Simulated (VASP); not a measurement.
## A VASP study of LiLaTeS (LDA): structure first, properties next

What structure does LiLaTeS take at this level, and what are its properties? The steps: rough relaxation of the start cell, full relaxation (LDA), single point with fields (LDA), bands along the symmetry lines (LDA), density of states (LDA), volume scan with LDA, fit for LDA and self-consistent run (LDA), changed input. The cell is invented: it takes the structure of a Materials Project entry for LiPrS2 (space group 123 there), with some of its atoms replaced by other elements, volume scaled by an estimate. It may not be a known or stable phase.

Program: VASP 6.6.1. Level of theory: LDA; plane waves and PAW (La, Te, S, Li_sv). Results are calculated unless marked as measured.

This is a report of a sequence of runs, with most program output left out.

## (1) Starting point

Before any relaxation, the start is as follows. It takes space group P4/mmm (No. 123, tetragonal). The conventional cell has a = 4.262 Å, b = 4.262 Å, c = 5.794 Å, α = 90.00°, β = 90.00°, γ = 90.00°. Nearest to La lie 2 Te at 2.90 Å and 4 S at 3.01 Å. Nearest to Te lie 2 La at 2.90 Å and 4 Li at 3.01 Å. Nearest to S lie 2 Li at 2.90 Å and 4 La at 3.01 Å. Li has 2 S at 2.90 Å and 4 Te at 3.01 Å nearest. It derives from LiPrS2. it takes the structure of a Materials Project entry for LiPrS2 (space group 123 there), with some of its atoms replaced by other elements, volume scaled by an estimate. Farther neighbours and most contacts between anions are not listed.

As a file:

```cif
data_structure
_symmetry_space_group_name_H-M 'P4/mmm'
_symmetry_Int_Tables_number 123
_cell_length_a 4.2615
_cell_length_b 4.2615
_cell_length_c 5.7935
_cell_angle_alpha 90.000
_cell_angle_beta 90.000
_cell_angle_gamma 90.000
_cell_volume 105.21
loop_
_atom_site_label
_atom_site_type_symbol
_atom_site_symmetry_multiplicity
_atom_site_Wyckoff_symbol
_atom_site_fract_x
_atom_site_fract_y
_atom_site_fract_z
_atom_site_occupancy
La1 La 1 d 0.50000 0.50000 0.50000 1
Te1 Te 1 c 0.50000 0.50000 0.00000 1
S1 S 1 b 0.00000 0.00000 0.50000 1
Li1 Li 1 a 0.00000 0.00000 0.00000 1
```

## (2) Rough relaxation of the start cell

The start is only an estimate, so a cheap relaxation brings it near a minimum before any careful run. LDA, the lowest rung, knows the local density alone.

File INCAR:

```
SYSTEM = LiLaTeS
PREC = Normal
ENCUT = 650
EDIFF = 1E-05
NELM = 60
ISMEAR = -1
SIGMA = 0.05
LREAL = .FALSE.
ALGO = Fast
GGA = CA
NBANDS = 19
LORBIT = 11
LWAVE = .FALSE.
LCHARG = .FALSE.
KPAR = 2
IBRION = 2
NSW = 40
ISIF = 3
EDIFFG = -0.04
```

File POSCAR:

```
LiLaTeS
1.0
    4.2615140000      0.0000000000      0.0000000000
    0.0000000000      4.2615140000      0.0000000000
    0.0000000000      0.0000000000      5.7935460000
La Te S Li
1 1 1 1
Direct
    0.5000000000      0.5000000000      0.5000000000
    0.5000000000      0.5000000000      0.0000000000
    0.0000000000      0.0000000000      0.5000000000
    0.0000000000      0.0000000000      0.0000000000
```

File KPOINTS:

```
Automatic mesh
0
Gamma
4 4 3
0 0 0
```

PAW data sets: La, Te, S and Li_sv (LDA family, release 64).

The run is started by

```console
$ mpirun -np 2 vasp_std
```

Run time: 77 s. Hardware: 2 MPI ranks of Intel Xeon 6975P-C (Granite Rapids), shared host; peak memory 0.38 GiB.

The k-mesh is coarse for a metal. This relaxation is a rough one on cheap settings, only to bring the start near its minimum. The run keeps the 16 symmetry operations of its start, so it cannot find a distortion of lower symmetry.

The steps of the relaxation:

| step | energy less that of the first step (eV) | largest force (eV/Å) | pressure (GPa) | volume (Å³) |
| --- | --- | --- | --- | --- |
| 1 | 0.0000 | 0.0000 | 0.75 | 105.21 |
| 2 | 0.4376 | 0.0000 | -0.15 | 106.61 |
| 3 | -0.3722 | 0.0000 | -2.02 | 106.71 |
| 4 | -0.4353 | 0.0000 | -2.21 | 106.67 |
| 5 | -0.4360 | 0.0000 | -2.16 | 106.64 |
| 6 | -0.4543 | 0.0000 | 0.81 | 101.36 |
| 7 | -0.4614 | 0.0000 | 0.11 | 103.11 |
| 8 | -0.4608 | 0.0000 | -0.46 | 103.62 |
| 9 | -0.4611 | 0.0000 | -0.46 | 103.42 |
| 10 | -0.4613 | 0.0000 | -0.37 | 103.27 |
| 11 | -0.4613 | 0.0000 | -0.32 | 103.19 |
| 12 | -0.4645 | 0.0000 | -0.13 | 102.68 |

| conventional cell, symmetrised | before | after | change |
| --- | --- | --- | --- |
| a (Å) | 4.262 | 4.060 | -4.7 % |
| b (Å) | 4.262 | 4.060 | -4.7 % |
| c (Å) | 5.794 | 6.230 | +7.5 % |
| volume (Å³/atom) | 26.30 | 25.67 | -2.4 % |

The relaxed structure:

```xyz
4
Lattice="4.0596 0.0000 0.0000 0.0000 4.0596 0.0000 0.0000 0.0000 6.2304" Properties=species:S:1:pos:R:3 pbc="T T T"
La    2.0298    2.0298    3.1152
Te    2.0298    2.0298    0.0000
S     0.0000    0.0000    3.1152
Li    0.0000    0.0000    0.0000
```

This step gave:

- electrons: 26
- bands: 19
- irreducible k-points: 12
- symmetry operations: 16
- free energy (TOTEN): -22.31 eV
- energy at zero smearing: -22.30 eV
- Fermi energy: 5.520 eV
- pressure: -0.1294 GPa
- metallic: yes
- SCF cycles over all ionic steps: 246

It ends with forces that vanish by symmetry and a pressure of -0.13 GPa.

## (3) Full relaxation (LDA)

Properties are meant for the cell that this level of theory prefers, so cell and atoms are relaxed first (ISIF = 3) until forces and stress are small; EDIFFG sets the threshold.

File INCAR:

```
SYSTEM = LiLaTeS
PREC = Accurate
ENCUT = 650
EDIFF = 1E-06
NELM = 100
ISMEAR = -1
SIGMA = 0.05
LREAL = .FALSE.
ALGO = Normal
GGA = CA
NBANDS = 19
LORBIT = 11
LWAVE = .FALSE.
LCHARG = .FALSE.
KPAR = 2
IBRION = 2
NSW = 60
ISIF = 3
EDIFFG = -0.01
```

File POSCAR:

```
LiLaTeS
1.0
    4.0596054362      0.0000000000      0.0000000000
    0.0000000000      4.0596054362      0.0000000000
    0.0000000000      0.0000000000      6.2303984974
La Te S Li
1 1 1 1
Direct
    0.5000000000      0.5000000000      0.5000000000
    0.5000000000      0.5000000000      0.0000000000
    0.0000000000      0.0000000000      0.5000000000
    0.0000000000      0.0000000000      0.0000000000
```

File KPOINTS:

```
Automatic mesh
0
Gamma
6 6 4
0 0 0
```

The run is started by

```console
$ mpirun -np 2 vasp_std
```

Elapsed: 44 s, on 2 MPI ranks; peak memory 0.57 GiB.

Relaxation path:

| step | energy less that of the first step (eV) | largest force (eV/Å) | pressure (GPa) | volume (Å³) |
| --- | --- | --- | --- | --- |
| 1 | 0.0000 | 0.0000 | 0.01 | 102.68 |
| 2 | -0.0020 | 0.0000 | -0.02 | 102.71 |
| 3 | -0.0020 | 0.0000 | -0.02 | 102.72 |

| conventional cell, symmetrised | before | after | change |
| --- | --- | --- | --- |
| a (Å) | 4.060 | 4.073 | +0.3 % |
| b (Å) | 4.060 | 4.073 | +0.3 % |
| c (Å) | 6.230 | 6.191 | -0.6 % |
| volume (Å³/atom) | 25.67 | 25.68 | +0.0 % |

Final coordinates:

```xyz
4
Lattice="4.0732 0.0000 0.0000 0.0000 4.0732 0.0000 0.0000 0.0000 6.1914" Properties=species:S:1:pos:R:3 pbc="T T T"
La    2.0366    2.0366    3.0957
Te    2.0366    2.0366    0.0000
S     0.0000    0.0000    3.0957
Li    0.0000    0.0000    0.0000
```

This step gave:

| Property | Result |
| --- | --- |
| irreducible k-points | 30 |
| energy at zero smearing | -22.31 eV |
| Fermi energy | 5.560 eV |
| pressure | -0.02281 GPa |
| SCF cycles over all ionic steps | 27 |

It ends with forces that vanish by symmetry and a pressure of -0.02 GPa.

## (4) Single point with fields (LDA)

A single point on the relaxed cell gives a clean self-consistent state, with density, ELF and potential written out.

Changes to INCAR since step 3:

```diff
@@ -13,7 +13,5 @@
 LWAVE = .FALSE.
-LCHARG = .FALSE.
-KPAR = 2
-IBRION = 2
-NSW = 60
-ISIF = 3
-EDIFFG = -0.01
+LCHARG = .TRUE.
+ISIF = 2
+LELF = .TRUE.
+LVHAR = .TRUE.
```

File POSCAR:

```
LiLaTeS
1.0
    4.0731562989      0.0000000000      0.0000000000
    0.0000000000      4.0731562989      0.0000000000
    0.0000000000      0.0000000000      6.1913601071
La Te S Li
1 1 1 1
Direct
    0.5000000000      0.5000000000      0.5000000000
    0.5000000000      0.5000000000      0.0000000000
    0.0000000000      0.0000000000      0.5000000000
    0.0000000000      0.0000000000      0.0000000000
```

KPOINTS is that of step 3.

The run is started by

```console
$ mpirun -np 2 vasp_std
```

The job ended after 21 s (2 MPI ranks; peak memory 0.45 GiB; 41 s of CPU time).

Numbers from this step:

```yaml
scf_cycles: 13
bands: 20
pressure: -0.02200 GPa
```

Valence electrons inside each PAW sphere by angular momentum. Sphere charges, by row:

| atom | s (e) | p (e) | d (e) | f (e) | tot (e) |
| --- | --- | --- | --- | --- | --- |
| La1 | 2.036 | 5.66 | 0.647 | 0.198 | 8.54 |
| Te2 | 1.357 | 2.152 | 0.01 | 0 | 3.519 |
| S3 | 1.328 | 2.427 | 0 | 0 | 3.755 |
| Li4 | 2.009 | 0.05 | 0 | 0 | 2.059 |

ELF in the ac plane at fractional y = 0.000, with atoms of S and Li within 0.2 Å of it. It is the smooth field of the valence electrons, not physical close to the nuclei.

Ten even steps from '0' (0.12 × 1e-1) to '9' (9.75 × 1e-1), each cell a mean:
```
97000111110028
41000111110002
00000000000000
00000000000000
32110000000123
66431000001356
88763100014678
88875200136888
78886410147887
36887410258875
35887410258874
67887410258887
88886300147888
88764100025788
77542000012467
43210000000134
11000000000001
00000000000000
10000000000000
96000111110017
99100111110039
```
Columns run along a (4.1 Å), rows up along c (6.2 Å). Atoms in or near the plane, at fractional coordinates: S at (0.00, 0.50), Li at (0.00, 0.00).

Electrostatic potential energy in the ac plane at fractional y = 0.000, with atoms of S and Li within 0.2 Å of it. With pseudopotentials it is smooth inside the atoms' cores, unlike the true potential.

Ten even steps from '_' (-72 eV) to '@' (4 eV), each cell a mean:
```
::++%%@@@@@@@@@@@@@@@@@@##==
##%%@@@@@@@@@@@@@@@@@@@@%%##
@@@@@@@@@@@@@@@@@@@@@@@@@@@@
@@@@@@@@@@@@@@@@@@@@@@@@@@@@
@@@@@@@@@@@@@@@@@@@@@@@@@@@@
@@@@@@@@@@@@@@@@@@@@@@@@@@@@
@@@@@@@@@@@@@@@@@@@@@@@@@@@@
**##@@@@@@@@@@@@@@@@@@@@%%##
__::**%%@@@@@@@@@@@@@@%%++..
____==%%@@@@@@@@@@@@@@##..__
____--%%@@@@@@@@@@@@@@##..__
__..++%%@@@@@@@@@@@@@@%%--__
==++%%@@@@@@@@@@@@@@@@@@##++
%%@@@@@@@@@@@@@@@@@@@@@@@@@@
@@@@@@@@@@@@@@@@@@@@@@@@@@@@
@@@@@@@@@@@@@@@@@@@@@@@@@@@@
@@@@@@@@@@@@@@@@@@@@@@@@@@@@
@@@@@@@@@@@@@@@@@@@@@@@@@@@@
%%%%@@@@@@@@@@@@@@@@@@@@@@%%
==**%%@@@@@@@@@@@@@@@@@@%%++
__==%%@@@@@@@@@@@@@@@@@@##::
```
Columns run along a (4.1 Å; values clipped at the 3rd and 97th percentile), rows up along c (6.2 Å). Atoms in or near the plane, at fractional coordinates: S at (0.00, 0.50), Li at (0.00, 0.00).

Valence density in the ac plane at fractional y = 0.000, with atoms of S and Li within 0.2 Å of it. It is the smooth field of the valence electrons, not physical close to the nuclei.

Ten steps, logarithmic in the rise over the least value, from '0' (0.03 × 1e0 e/Å³) to '9' (8.53 × 1e0 e/Å³), each cell a mean:
```
87200000000047
53000000000014
00000000000000
00000000000000
00000000000000
11100000000111
33211000001233
54431100012344
55542100113455
35542100123454
14543110123554
55542100113455
55432100012345
43321000001233
22110000000122
11000000000001
00000000000000
00000000000000
21000000000002
86100000000037
98200000000058
```
Columns run along a (4.1 Å), rows up along c (6.2 Å). Atoms in or near the plane, at fractional coordinates: S at (0.00, 0.50), Li at (0.00, 0.00).

In this run the pressure is -0.02 GPa, small enough to go on.

## (5) Bands along the symmetry lines (LDA)

The mesh alone shows little of the dispersion and can miss band extrema, so KPOINTS_OPT adds a path through the symmetry points after the self-consistent cycle.

File INCAR:

```
SYSTEM = LiLaTeS
PREC = Accurate
ENCUT = 650
EDIFF = 1E-06
NELM = 100
ISMEAR = -1
SIGMA = 0.05
LREAL = .FALSE.
ALGO = Normal
GGA = CA
NBANDS = 27
LORBIT = 11
LWAVE = .FALSE.
LCHARG = .FALSE.
KPAR = 2
```

POSCAR is that of step 4.

KPOINTS is that of step 4.

File KPOINTS_OPT:

```
Line mode
16
Line-mode
Reciprocal
  0.00000000   0.00000000   0.00000000 GAMMA
  0.00000000   0.50000000   0.00000000 X

  0.00000000   0.50000000   0.00000000 X
  0.50000000   0.50000000   0.00000000 M

  0.50000000   0.50000000   0.00000000 M
  0.00000000   0.00000000   0.00000000 GAMMA

  0.00000000   0.00000000   0.00000000 GAMMA
  0.00000000   0.00000000   0.50000000 Z

  0.00000000   0.00000000   0.50000000 Z
  0.00000000   0.50000000   0.50000000 R

  0.00000000   0.50000000   0.50000000 R
  0.50000000   0.50000000   0.50000000 A

  0.50000000   0.50000000   0.50000000 A
  0.00000000   0.00000000   0.50000000 Z

  0.00000000   0.50000000   0.00000000 X
  0.00000000   0.50000000   0.50000000 R

  0.50000000   0.50000000   0.00000000 M
  0.50000000   0.50000000   0.50000000 A
```

The run is started by

```console
$ mpirun -np 2 vasp_std
```

Run time: 1.8 min. Hardware: 2 MPI ranks; peak memory 0.75 GiB.

Spin-orbit coupling is off here; with elements this heavy it splits and shifts levels by tenths of an eV or more.

Numbers from this step:

```
bands    : 27
pressure : -0.01972 GPa
```

Electronic bands along the path, in eV, zero at the Fermi level; # counts the bands kept:

| point | #3 | #4 | #5 | #6 | #7 | #8 | #9 | #10 |
| --- | --- | --- | --- | --- | --- | --- | --- | --- |
| Γ | -2.24 | -0.84 | -0.50 | -0.48 | -0.48 | 1.96 | 2.17 | 2.32 |
| 0.47 of the way | -3.03 | -1.86 | -0.95 | -0.24 | 0.62 | 1.80 | 2.08 | 2.17 |
| X | -3.33 | -3.02 | -1.08 | 0.13 | 1.77 | 1.88 | 2.03 | 2.14 |
| 0.47 of the way | -3.05 | -2.68 | -1.37 | -0.92 | 1.32 | 1.46 | 1.88 | 2.04 |
| M | -2.58 | -2.02 | -2.02 | -0.61 | 0.45 | 0.45 | 2.02 | 2.02 |
| 0.53 of the way | -2.69 | -1.63 | -1.57 | -0.89 | 1.22 | 1.30 | 2.01 | 2.08 |
| Γ | -2.24 | -0.84 | -0.50 | -0.48 | -0.48 | 1.96 | 2.17 | 2.32 |
| 0.47 of the way | -2.23 | -1.82 | -0.65 | -0.65 | -0.49 | 1.94 | 2.17 | 2.18 |
| Z | -2.21 | -2.21 | -0.84 | -0.84 | -0.47 | 1.92 | 2.15 | 2.15 |
| 0.47 of the way | -3.01 | -2.95 | -1.22 | -0.57 | 0.60 | 1.91 | 2.00 | 2.10 |
| R | -3.73 | -2.70 | -1.44 | -0.16 | 1.68 | 1.78 | 1.78 | 2.01 |
| 0.47 of the way | -3.12 | -2.55 | -1.83 | -1.75 | 1.83 | 1.88 | 2.01 | 2.01 |
| A | -2.61 | -2.38 | -2.38 | -2.38 | 2.00 | 2.00 | 2.02 | 2.02 |
| 0.47 of the way | -2.73 | -2.54 | -2.34 | -1.06 | 1.51 | 1.95 | 2.00 | 2.04 |
| Z | -2.21 | -2.21 | -0.84 | -0.84 | -0.47 | 1.92 | 2.15 | 2.15 |
| jump to X | -3.33 | -3.02 | -1.08 | 0.13 | 1.77 | 1.88 | 2.03 | 2.14 |
| 0.47 of the way | -3.73 | -2.16 | -1.92 | -0.01 | 1.76 | 1.83 | 2.02 | 2.02 |
| R | -3.73 | -2.70 | -1.44 | -0.16 | 1.68 | 1.78 | 1.78 | 2.01 |
| jump to M | -2.58 | -2.02 | -2.02 | -0.61 | 0.45 | 0.45 | 2.02 | 2.02 |
| 0.47 of the way | -2.59 | -2.21 | -2.21 | -1.51 | 1.03 | 1.03 | 2.02 | 2.02 |
| A | -2.61 | -2.38 | -2.38 | -2.38 | 2.00 | 2.00 | 2.02 | 2.02 |

Of the projections kept (La, Te, S, Li), the largest for each band there; the rest of the weight can lie on other orbitals:

| point | #3 | #4 | #5 | #6 | #7 | #8 | #9 | #10 |
| --- | --- | --- | --- | --- | --- | --- | --- | --- |
| Γ | S 0.78 | Te 0.56 | La 1.00 | Te 0.85 | Te 0.85 | La 1.00 | La 1.00 | La 0.98 |
| X | S 0.81 | Te 0.88 | Te 0.80 | Te 0.89 | La 1.00 | La 1.00 | La 1.00 | La 1.00 |
| M | S 0.92 | S 0.61 | S 0.61 | Te 0.77 | La 0.95 | La 0.95 | La 1.00 | La 1.00 |
| Γ | S 0.79 | Te 0.56 | La 1.00 | Te 0.85 | Te 0.85 | La 1.00 | La 1.00 | La 0.98 |
| Z | S 0.80 | S 0.80 | Te 0.83 | Te 0.83 | La 1.00 | La 1.00 | La 1.00 | La 1.00 |
| R | S 0.72 | Te 0.65 | S 0.56 | Te 0.86 | La 0.97 | La 0.98 | La 1.00 | La 1.00 |

There is no gap at this level.

## (6) Density of states (LDA)

A density of states needs more k-points than a total energy; ISMEAR = -5 takes tetrahedra, and LORBIT projects the states on the PAW spheres. The mesh is finer than in the run before.

Changes to INCAR since step 5:

```diff
@@ -5,3 +5,3 @@
 NELM = 100
-ISMEAR = -1
+ISMEAR = -5
 SIGMA = 0.05
@@ -15 +15,2 @@
 KPAR = 2
+NEDOS = 2001
```

POSCAR is that of step 5.

File KPOINTS:

```
Automatic mesh
0
Gamma
8 8 6
0 0 0
```

The run is started by

```console
$ mpirun -np 2 vasp_std
```

Run time: 60 s. Hardware: 2 MPI ranks; peak memory 0.82 GiB; 2 min of CPU time.

With tetrahedra the forces and stress of a metal are not exact derivatives of the energy.

This step gave:

```yaml
scf_cycles: 15
irreducible_k_points: 60
fermi_energy: 5.405 eV
pressure: 0.002773 GPa
dos_at_the_fermi_level: 0.7508 states/eV/cell
```

The density of states has structure finer than the step of the table below, so its rows give means over 1 eV, whole bins alone (the curve runs from -12.0 to 2.5 eV). Peaks (eV: height): total -11.8: 4.20, -3.1: 5.63, 2.4: 29; La f 2.4: 26.2; S p -3.7: 1.19, -3.1: 1.65, -2.7: 1.35; Te p -3.1: 0.368, -2.2: 1.04, -1.4: 0.953, -0.5: 1.13; La d -3.3: 0.311, 1.8: 0.569, 2.2: 0.596, 2.4: 0.742.

States under -12.0 eV and over 2.5 eV are left out. Density of states against energy, zero at the Fermi level; means over each step; 7 of 8 lines; values in states/eV/cell:

| energy (eV) | total | La f | S p | Te p | La d | La p | Te s |
| --- | --- | --- | --- | --- | --- | --- | --- |
| -11 | 0.243 | 9.1e-4 | 1.9e-4 | 0 | 8.2e-4 | 0.0349 | 1.4e-4 |
| -10 | 1.84 | 0.00164 | 1.8e-4 | 0.00164 | 0.0115 | 0.0443 | 1.20 |
| -9 | 0.151 | 2.7e-4 | 0 | 1.2e-4 | 3.6e-4 | 0.00569 | 0.103 |
| -8 | 0 | 0 | 0 | 0 | 0 | 0 | 0 |
| -7 | 0 | 0 | 0 | 0 | 0 | 0 | 0 |
| -6 | 0 | 0 | 0 | 0 | 0 | 0 | 0 |
| -5 | 0 | 0 | 0 | 0 | 0 | 0 | 0 |
| -4 | 1.67 | 0.00905 | 0.515 | 0.0644 | 0.116 | 0.0167 | 0.00333 |
| -3 | 4.15 | 0.0459 | 1.24 | 0.284 | 0.244 | 0.103 | 0.00818 |
| -2 | 3.03 | 0.0592 | 0.459 | 0.704 | 0.141 | 0.0473 | 0.0111 |
| -1 | 2.42 | 0.0637 | 0.160 | 0.837 | 0.0684 | 0.0345 | 0.00997 |
| 0 | 0.916 | 0.0361 | 0.0167 | 0.290 | 0.0974 | 0.00166 | 0.00242 |
| 1 | 0.996 | 0.253 | 0.0185 | 0.00673 | 0.253 | 0.00165 | 0 |
| 2 | 12.7 | 10.7 | 0.0493 | 0.0627 | 0.465 | 0.00994 | 0.00286 |

The finer mesh and the other smearing move the Fermi level by -0.15 eV from the 6×6×4 run, one measure of the sampling error in the zero of the bands above. Of the states within 0.3 eV of the Fermi level, the largest shares in the PAW spheres are Te p 28 % and La d 14 %. The rest lies in smaller channels or between the spheres.

## (7) Volume scan with LDA, volume scale 0.94

An equation of state needs energies on both sides of the minimum, all on one mesh and cutoff.

File INCAR:

```
SYSTEM = LiLaTeS
PREC = Accurate
ENCUT = 650
EDIFF = 1E-06
NELM = 100
ISMEAR = -1
SIGMA = 0.05
LREAL = .FALSE.
ALGO = Normal
GGA = CA
NBANDS = 19
LORBIT = 11
LWAVE = .FALSE.
LCHARG = .FALSE.
KPAR = 2
ISIF = 2
```

File POSCAR:

```
LiLaTeS
1.0
    3.9900073290      0.0000000000      0.0000000000
    0.0000000000      3.9900073290      0.0000000000
    0.0000000000      0.0000000000      6.0649703550
La Te S Li
1 1 1 1
Direct
    0.5000000000      0.5000000000      0.5000000000
    0.5000000000      0.5000000000      0.0000000000
    0.0000000000      0.0000000000      0.5000000000
    0.0000000000      0.0000000000      0.0000000000
```

File KPOINTS:

```
Automatic mesh
0
Gamma
6 6 4
0 0 0
```

The run is started by

```console
$ mpirun -np 2 vasp_std
```

Wall time 27 s (2 MPI ranks); peak memory 0.53 GiB; 52 s of CPU time.

The scan keeps the cell's shape and the fractional positions fixed.

This step gave:

| Property | Result |
| --- | --- |
| SCF cycles | 13 |
| bands | 19 |
| irreducible k-points | 30 |
| free energy (TOTEN) | -22.24 eV |
| energy at zero smearing | -22.23 eV |
| Fermi energy | 6.141 eV |
| pressure | 4.157 GPa |

The pressure here is 4.16 GPa.

## (8) Volume scan with LDA, volume scale 0.96

INCAR is that of step 7.

File POSCAR:

```
LiLaTeS
1.0
    4.0181068980      0.0000000000      0.0000000000
    0.0000000000      4.0181068980      0.0000000000
    0.0000000000      0.0000000000      6.1076828211
La Te S Li
1 1 1 1
Direct
    0.5000000000      0.5000000000      0.5000000000
    0.5000000000      0.5000000000      0.0000000000
    0.0000000000      0.0000000000      0.5000000000
    0.0000000000      0.0000000000      0.0000000000
```

KPOINTS is that of step 7.

The run is started by

```console
$ mpirun -np 2 vasp_std
```

Wall time 28 s (2 MPI ranks); peak memory 0.55 GiB.

Numbers from this step:

```yaml
free_energy_toten: -22.28 eV
energy_at_zero_smearing: -22.28 eV
fermi_energy: 5.941 eV
pressure: 2.617 GPa
```

The pressure falls from 4.16 to 2.62 GPa.

The run ends at a pressure of 2.62 GPa.

## (9) Volume scan with LDA, volume scale 0.98

INCAR is that of step 8.

File POSCAR:

```
LiLaTeS
1.0
    4.0458188558      0.0000000000      0.0000000000
    0.0000000000      4.0458188558      0.0000000000
    0.0000000000      0.0000000000      6.1498061027
La Te S Li
1 1 1 1
Direct
    0.5000000000      0.5000000000      0.5000000000
    0.5000000000      0.5000000000      0.0000000000
    0.0000000000      0.0000000000      0.5000000000
    0.0000000000      0.0000000000      0.0000000000
```

KPOINTS is that of step 8.

The run is started by

```console
$ mpirun -np 2 vasp_std
```

Wall time 29 s (2 MPI ranks); peak memory 0.56 GiB.

The pressure falls from 2.62 to 1.24 GPa.

The run ends at a pressure of 1.24 GPa.

[end of part 1 of 2]

[Lines on the potential files, build, host, timing and source positions are cut from VASP's logs without a mark.]

[Logs are printed without paths, hosts, clocks, repeated set-up lines and the standing remarks that a program may print on its own settings, such as how far it seeks lower states.]

[Hosts, paths, dates, database ids (printed as entryN), source tags and the programs' standing remarks are cut or masked in the printed files.]

[A measured line is paired with the nearest computed mode of its activity, which favours agreement.]

[In band tables of VASP the shares of atoms and orbitals are scaled to a sum of 1 inside the atoms' spheres.]
